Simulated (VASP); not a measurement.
VASP runs on BaB2 (space group Fm-3m) share one base input (PBE GGA, plane waves, VASP's PBE PAW potentials (set 64)) and change the settings named in each case.

**KPOINTS**
```
Automatic mesh
0
Gamma
5 5 5
0 0 0
```

POSCAR:
```
BaB2
1
    0.0000000000     3.3646930000     3.3646930000
    3.3646930000     0.0000000000     3.3646930000
    3.3646930000     3.3646930000     0.0000000000
Ba B
1 2
Direct
  0.0000000000   0.0000000000   0.0000000000
  0.2500000000   0.2500000000   0.2500000000
  0.7500000000   0.7500000000   0.7500000000
```

**INCAR**
```
# general
SYSTEM  = BaB2
PREC    = Accurate
ENCUT   = 400
LREAL   = .False.
LASPH   = .True.

# electronic loop
EDIFF   = 1E-6
NELM    = 100
ALGO    = Normal
LMAXMIX = 4

# smearing
ISMEAR  = -1
SIGMA   = 0.136

# functional
GGA     = PE

# ions
ISIF    = 2

# output
LWAVE   = .False.
LCHARG  = .False.
```

POTCAR, in this order: Ba_sv B (PBE.64 set). Program: vasp_std.

| change | E(σ→0) (eV/atom) | pressure (GPa) | −TS (eV) |
|---|---|---|---|
| base run | -2.9243 | -0.50 | -0.1828 |
| GGA removed, POTCAR Ba_sv B (LDA.64 set) | -3.4310 | ? | ? |
| GGA_COMPAT = .FALSE., LNONCOLLINEAR = .TRUE., LSORBIT = .TRUE., MAGMOM = 0.0 0.0 0.0 0.0 0.0 0.0 0.0 0.0 0.0, program vasp_ncl | -2.9945 | ? | ? |
| KPOINTS 6×6×6 Γ-centred mesh | -2.9309 | -0.51 | -0.1659 |

Fill in the missing entries.

- GGA removed, POTCAR Ba_sv B (LDA.64 set), pressure (GPa): -3.49
- GGA removed, POTCAR Ba_sv B (LDA.64 set), −TS (eV): -0.1811
- GGA_COMPAT = .FALSE., LNONCOLLINEAR = .TRUE., LSORBIT = .TRUE., MAGMOM = 0.0 0.0 0.0 0.0 0.0 0.0 0.0 0.0 0.0, program vasp_ncl, pressure (GPa): -0.59
- GGA_COMPAT = .FALSE., LNONCOLLINEAR = .TRUE., LSORBIT = .TRUE., MAGMOM = 0.0 0.0 0.0 0.0 0.0 0.0 0.0 0.0 0.0, program vasp_ncl, −TS (eV): -0.1821

Energies of different potentials or functionals have different zeros.  Unless said otherwise, spin-orbit coupling is left out, though it shifts the bands of the heavy elements here. At 400 eV the pressure can carry a Pulay error. −TS, given per cell, is not converged on the 5×5×5 mesh: it moves far more on going to 6×6×6 than with the functional or spin-orbit coupling, so those small shifts hold for this mesh only. All runs are non-magnetic; no starting moments were tried.

Left out are runs that ran out of time, are held back, or changed the cell or the kind of run, fixed moments of cells without a moment, rows past the twelfth, gaps on odd meshes, pressures of charged cells and columns that move by less than the noise.

The structure was generated: BaB2 was put into an ordered model structure, which need not be its known phase. The cell was not relaxed at this level.
